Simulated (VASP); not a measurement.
# Zn3BiAs (Pm-3m) in VASP: a series of runs

The runs below take Zn3BiAs through single point, with LDA.

Everything below comes from runs of VASP 6.6.1. Logs are shortened: lines on timing, memory, paths and dates and some standing lists are left out, and cuts for length are marked.

**1. The cell of the first run**

The structure is cubic, space group Pm-3m (No. 221). The conventional cell has a = 4.696 Å, b = 4.696 Å, c = 4.696 Å, α = 90.00°, β = 90.00°, γ = 90.00°. Bi (site symmetry m-3m) has 12 Zn at 3.32 Å and 8 As at 4.07 Å within 4.4 Å. Within 3.1 Å of As (site symmetry m-3m) lie 6 Zn at 2.35 Å. Within 3.1 Å of Zn (site symmetry 4/mmm) lie 2 As at 2.35 Å.

**2. Single point, LDA**

INCAR

```
  PREC = Accurate
  ENCUT = 500
  EDIFF = 1E-6
  ISMEAR = 0
  SIGMA = 0.05
  LREAL = F
  LASPH = T
  NELM = 120
  ALGO = Normal
  ISIF = 2
  LWAVE = F
  LCHARG = F
  NBANDS = 36
  GGA_COMPAT = F
```

KPOINTS

```
Automatic mesh
0
Gamma
  4 4 4
```

POSCAR

```
Zn3BiAs
1.0
    4.6957537781      0.0000000000      0.0000000000
    0.0000000000      4.6957537781      0.0000000000
    0.0000000000      0.0000000000      4.6957537781
Bi As Zn
1 1 3
Direct
    0.0000000000      0.0000000000      0.0000000000
    0.5000000000      0.5000000000      0.5000000000
    0.5000000000      0.5000000000      0.0000000000
    0.5000000000      0.0000000000      0.5000000000
    0.0000000000      0.5000000000      0.5000000000
```

Potentials or basis: VASP PAW LDA potentials, release 64 (Bi_d, As, Zn).

Command:

```console
$ cat potpaw_LDA.64/Bi_d/POTCAR potpaw_LDA.64/As/POTCAR potpaw_LDA.64/Zn/POTCAR > POTCAR
$ mpirun -np 1 vasp_std > vasp.out
```

OUTCAR:

```text
PREC = Accurate
   ENCUT = 500
   EDIFF = 1E-6
   ISMEAR = 0
   LREAL = F
   LASPH = T
   NELM = 120
   ISIF = 2

 ion  position               nearest neighbor table
   1  0.000  0.000  0.000-   3 3.32   4 3.32   5 3.32   4 3.32   5 3.32   3 3.32   5 3.32   5 3.32
                             3 3.32   4 3.32   4 3.32   3 3.32
   2  0.500  0.500  0.500-   3 2.35   4 2.35   5 2.35   3 2.35   4 2.35   5 2.35
   3  0.500  0.500  0.000-   2 2.35   2 2.35   1 3.32   1 3.32   1 3.32   1 3.32
   4  0.500  0.000  0.500-   2 2.35   2 2.35   1 3.32   1 3.32   1 3.32   1 3.32
   5  0.000  0.500  0.500-   2 2.35   2 2.35   1 3.32   1 3.32   1 3.32   1 3.32

  LATTYP: Found a simple cubic cell.
 ALAT       =     4.6957537781

  Lattice vectors:

 A1 = (   4.6957537781,   0.0000000000,   0.0000000000)
 A2 = (   0.0000000000,   4.6957537781,   0.0000000000)
 A3 = (   0.0000000000,   0.0000000000,   4.6957537781)

Analysis of symmetry for initial positions (statically):
=====================================================================
 Subroutine PRICEL returns:
 Original cell was already a primitive cell.

 Routine SETGRP: Setting up the symmetry group for a
 simple cubic supercell.

 Subroutine GETGRP returns: Found 48 space group operations
 (whereof 48 operations were pure point group operations)
 out of a pool of 48 trial point group operations.

The static configuration has the point symmetry O_h .

Analysis of symmetry for dynamics (positions and initial velocities):
=====================================================================
 Subroutine PRICEL returns:
 Original cell was already a primitive cell.

 Routine SETGRP: Setting up the symmetry group for a
 simple cubic supercell.

 Subroutine GETGRP returns: Found 48 space group operations
 (whereof 48 operations were pure point group operations)
 out of a pool of 48 trial point group operations.

The dynamic configuration has the point symmetry O_h .

 Subroutine INISYM returns: Found 48 space group operations
 (whereof 48 operations are pure point group operations),
 and found     1 'primitive' translations

----------------------------------------------------------------------------------------

                                     Primitive cell

  volume of cell :     103.5419

  direct lattice vectors                    reciprocal lattice vectors
     4.695753778  0.000000000  0.000000000     0.212958355  0.000000000  0.000000000
[... 78 lines left out ...]
   LREAL  =      F    real-space projection
   EDIFFG = 0.1E-04   stopping-criterion for IOM
   NSW    =      0    number of steps for IOM
   IBRION =     -1    ionic relax: 0-MD 1-quasi-New 2-CG
   NFREE  =      0    steps in history (QN), initial steepest desc. (CG)
   ISIF   =      2    stress and relaxation
   ISYM   =      2    0-nonsym 1-usesym 2-fastsym
   POTIM  = 0.5000    time-step for ionic-motion
   TEBEG  =    0.0;   TEEND  =   0.0 temperature during run
   PSTRESS=    0.0 pullay stress
   NELECT =      56.0000    total number of electrons
   NUPDOWN=      -1.0000    fix difference up-down
   EMIN   =  10.00;   EMAX   =-10.00  energy-range for DOS
   EFERMI =   0.00;   METHOD = LEGACY
   ISMEAR =     0;   SIGMA  =   0.05  broadening in eV -4-tet -1-fermi 0-gaus
   EFERMI_NEDOS =   21; number of points for ismear=-14 and -15
   IALGO  =     38    algorithm
   IMIX   =      4    mixing-type and parameters
     AMIX     =   0.40;   BMIX     =  1.00
     AMIX_MAG =   1.60;   BMIX_MAG =  1.00
  volume/ion in A,a.u.               =      20.71       139.75
  Fermi-wavevector in a.u.,A,eV,Ry     =   1.333825  2.520564 24.205978  1.779089
  Thomas-Fermi vector in A             =   2.462654
   LORBIT       =      0    0 simple, 1 ext, 2 COOP (PROOUT), +10 PAW based schemes
   GGA     = CA    functional components
   LHFCALC =     F    Hartree Fock is set to
   AEXX    =    0.0000 exact exchange contribution
   IVDW    =     0    specifies the selected vdW correction
   LEPSILON=     F    determine dielectric tensor
   LRPA    =     F    only Hartree local field effects (RPA)
 non-spin polarized calculation
 Gauss-broadening in eV      SIGMA  =   0.05
  energy-cutoff  :      500.00
  volume of cell :      103.54
 maximum number of plane-waves:      2666
 NGX is ok and might be reduce to    36
   NGX = 17   NGY = 17   NGZ = 17

 number of electron      55.9999917 magnetization

 Free energy of the ion-electron system (eV)
  ---------------------------------------------------
  ext. energy  EPLUGINS =         0.00000000
  ---------------------------------------------------
  free energy    TOTEN  =       -13.41231396 eV

  energy without entropy =      -13.39649708  energy(sigma->0) =      -13.40440552

 E-fermi :   4.2425     XC(G=0): -10.7543

 val. band max:        4.2362346965   @ k =   0.5000   0.5000   0.0000
 cond. band min:       4.2502904457   @ k =   0.2500   0.2500   0.0000
 fundamental gap:      0.0140557492
 Fermi energy:         4.2424891272

 k-point     1 :       0.0000    0.0000    0.0000
  band No.  band energies     occupation
      1     -17.6470      2.00000
      2     -17.6470      2.00000
      3     -17.6470      2.00000
      4     -17.6467      2.00000
      5     -17.6467      2.00000
      6      -9.3944      2.00000
[... 379 lines left out ...]
     35      10.6487      0.00000
     36      10.6488      0.00000

------------------------ aborting loop because EDIFF is reached ----------------------------------------

  FORCE on cell =-STRESS in cart. coord.  units (eV):
  Direction    XX          YY          ZZ          XY          YZ          ZX
  --------------------------------------------------------------------------------------
  -------------------------------------------------------------------------------------
  Total        1.3246195      1.3246195      1.3246195     -0.0000000     -0.0000000      0.0000000
  in kB       20.4967866     20.4967866     20.4967866     -0.0000000     -0.0000000      0.0000000
  external PRESSURE =      20.4967866 kB  Pullay stress =       0.0000000 kB

 VOLUME and BASIS-vectors are now :
 -----------------------------------------------------------------------------
  energy-cutoff  :      500.00
  volume of cell :      103.54
      direct lattice vectors                 reciprocal lattice vectors
     4.695753778  0.000000000  0.000000000     0.212958355  0.000000000  0.000000000
     0.000000000  4.695753778  0.000000000     0.000000000  0.212958355  0.000000000
     0.000000000  0.000000000  4.695753778     0.000000000  0.000000000  0.212958355

 POSITION                                       TOTAL-FORCE (eV/Angst)
 -----------------------------------------------------------------------------------
      0.00000      0.00000      0.00000         0.000000      0.000000      0.000000
      2.34788      2.34788      2.34788         0.000000      0.000000      0.000000
      2.34788      2.34788      0.00000         0.000000      0.000000      0.000000
      2.34788      0.00000      2.34788         0.000000      0.000000      0.000000
      0.00000      2.34788      2.34788         0.000000      0.000000      0.000000
 -----------------------------------------------------------------------------------
    total drift:                                0.000000      0.000000      0.000000

  FREE ENERGIE OF THE ION-ELECTRON SYSTEM (eV)
  ---------------------------------------------------
  free  energy   TOTEN  =       -13.4123139566 eV

  energy  without entropy=      -13.3964970814  energy(sigma->0) =      -13.40440552
```

stdout:

```text
POSCAR found type information on POSCAR BiAsZn
 POSCAR found :  3 types and       5 ions
 scaLAPACK will be used
 LDA part: xc-table for (Slater(with rela. corr.)+CA(PZ))
 , standard interpolation
 POSCAR, INCAR and KPOINTS ok, starting setup
 FFT: planning ... GRIDC
 FFT: planning ... GRID_SOFT
 FFT: planning ... GRID
 WAVECAR not read
 entering main loop
```

Run time: 34 s. Hardware: 1 thread of Intel Xeon (Emerald Rapids), shared host; peak memory 0.18 GiB.

Results:

| Property | Result |
| --- | --- |
| Free energy | -13.4123 eV |
| Pressure | 2.0 GPa |
| Band gap on the k mesh | zero (bands 28 and 29 overlap by 0.77 eV) |

Levels at points of the mesh, in eV from the Fermi level:
| k point | band 25 | band 26 | band 27 | band 28 | band 29 | band 30 | band 31 | band 32 |
| --- | --- | --- | --- | --- | --- | --- | --- | --- |
| (0.00, 0.00, 0.00) | -4.60 | -1.61 | -1.61 | 0.16 | 0.26 | 0.26 | 0.26 | 4.81 |
| (0.50, 0.00, 0.00) | -3.79 | -3.09 | -1.20 | -0.61 | -0.61 | 2.30 | 4.06 | 4.53 |
| (0.50, 0.50, 0.00) | -3.24 | -1.28 | -0.01 | -0.01 | 0.54 | 0.57 | 2.27 | 2.27 |
| (0.50, 0.50, 0.50) | -4.97 | -3.21 | -3.21 | -3.21 | 5.29 | 5.29 | 5.29 | 6.05 |

Caveat: spin-orbit coupling is left out, which moves the levels of the heavy elements.

**3. Single point, LDA**

This run uses another cell than the first one, of 30.44 Å³/atom.

INCAR

```
SYSTEM = Zn3BiAs
  PREC = Accurate
  ENCUT = 500
  EDIFF = 1E-6
  ISMEAR = 0
  SIGMA = 0.05
  LREAL = .FALSE.
  LASPH = .TRUE.
  NELM = 120
  ALGO = Normal
  ISIF = 2
  LWAVE = .FALSE.
  LCHARG = .FALSE.
  GGA = CA
  NBANDS = 36
  GGA_COMPAT = .FALSE.
```

KPOINTS

```
regular mesh
0
G
  4 4 4
  0 0 0
```

Edit POSCAR of step 2 so:

```diff
@@ -2,5 +2,5 @@
 1.0
-    4.6957537781      0.0000000000      0.0000000000
-    0.0000000000      4.6957537781      0.0000000000
-    0.0000000000      0.0000000000      4.6957537781
+    5.3390475113      0.0000000000      0.0000000000
+    0.0000000000      5.3390475113      0.0000000000
+    0.0000000000      0.0000000000      5.3390475113
 Bi As Zn
```

Potentials or basis: VASP PAW LDA potentials, release 64 (Bi_d, As, Zn).

Command:

```console
$ cat potpaw_LDA.64/Bi_d/POTCAR potpaw_LDA.64/As/POTCAR potpaw_LDA.64/Zn/POTCAR > POTCAR
$ mpirun -np 1 vasp_std > vasp.out
```

Run time: 69 s. Hardware: 1 thread of Intel Xeon 8481C, shared host; peak memory 0.22 GiB.

Results (log left out):

| Property | Result |
| --- | --- |
| Free energy | -11.6820 eV |
| Pressure | -9.0 GPa |
| Band gap on the k mesh | zero (bands 28 and 29 overlap by 0.24 eV) |

Levels at points of the mesh, in eV from the Fermi level:
```csv
k point,band 25,band 26,band 27,band 28,band 29,band 30,band 31,band 32
"(0.00, 0.00, 0.00)",-3.04,-1.66,-1.66,-1.66,0.16,0.16,0.16,4.41
"(0.50, 0.00, 0.00)",-2.64,-2.64,-1.46,-0.24,-0.24,2.07,2.61,3.03
"(0.50, 0.50, 0.00)",-2.38,-1.69,-0.09,-0.09,0.32,0.82,2.54,2.54
"(0.50, 0.50, 0.50)",-4.19,-1.78,-1.78,-1.78,3.27,3.27,3.27,4.56
```

Caveat: the cell stands under tension; spin-orbit coupling is left out, which moves the levels of the heavy elements.

**4. Single point, LDA**

This run uses another cell than the first one, of 21.29 Å³/atom.

INCAR

```
ALGO = Normal
EDIFF = 1E-6
ENCUT = 500
GGA = CA
GGA_COMPAT = F
ISIF = 2
ISMEAR = 0
LASPH = T
LCHARG = T
LELF = T
LREAL = F
LVHAR = T
LWAVE = F
NBANDS = 36
NELM = 120
PREC = Accurate
SIGMA = 0.05
```

KPOINTS

```
k-points
0
Gamma
  4 4 4
```

Edit POSCAR of step 3 so:

```diff
@@ -2,5 +2,5 @@
 1.0
-    5.3390475113      0.0000000000      0.0000000000
-    0.0000000000      5.3390475113      0.0000000000
-    0.0000000000      0.0000000000      5.3390475113
+    4.7396286420      0.0000000000      0.0000000000
+    0.0000000000      4.7396286420      0.0000000000
+    0.0000000000      0.0000000000      4.7396286420
 Bi As Zn
```

Command:

```console
$ cat potpaw_LDA.64/Bi_d/POTCAR potpaw_LDA.64/As/POTCAR potpaw_LDA.64/Zn/POTCAR > POTCAR
$ mpirun -np 1 vasp_std > vasp.out
```

Run time: 38 s. Hardware: 1 thread of Intel Xeon 8481C, shared host; peak memory 0.19 GiB.

The run converged. Its results:

- Free energy: -13.4342 eV
- Pressure: 0.4 GPa
- Band gap on the k mesh: zero (bands 28 and 29 overlap by 0.57 eV)

Levels at points of the mesh, in eV from the Fermi level:
| k point | band 25 | band 26 | band 27 | band 28 | band 29 | band 30 | band 31 | band 32 |
| --- | --- | --- | --- | --- | --- | --- | --- | --- |
| (0.00, 0.00, 0.00) | -4.46 | -1.60 | -1.60 | -0.01 | 0.25 | 0.25 | 0.25 | 4.79 |
| (0.50, 0.00, 0.00) | -3.69 | -3.07 | -1.21 | -0.56 | -0.56 | 2.34 | 3.90 | 4.49 |
| (0.50, 0.50, 0.00) | -3.17 | -1.30 | -0.01 | -0.01 | 0.55 | 0.56 | 2.30 | 2.30 |
| (0.50, 0.50, 0.50) | -4.90 | -3.08 | -3.08 | -3.08 | 5.13 | 5.13 | 5.13 | 5.98 |

Caveat: spin-orbit coupling is left out, which moves the levels of the heavy elements.

**5. Overview**

| cell | gap on the mesh (eV) | pressure (GPa) |
| --- | --- | --- |
| a = 4.696 Å, 5 atoms | none | 2.0 |
| a = 5.339 Å, 5 atoms | none | -9.0 |
| a = 4.740 Å, 5 atoms | none | 0.4 |

Alike in all rows: task single point; level LDA; potentials or basis VASP PAW LDA potentials, release 64 (Bi_d, As, Zn); no spin polarisation; k mesh 4 × 4 × 4; cutoff (eV) 500; smearing gaussian 0.05 eV.

Caveats: spin-orbit coupling is left out, which moves the levels of the heavy elements; the cell stands under tension (at least some runs).

Absolute energies hang on the potentials; compare differences alone.

The gap in the log of VASP goes by the Fermi energy; the results here count the filled bands.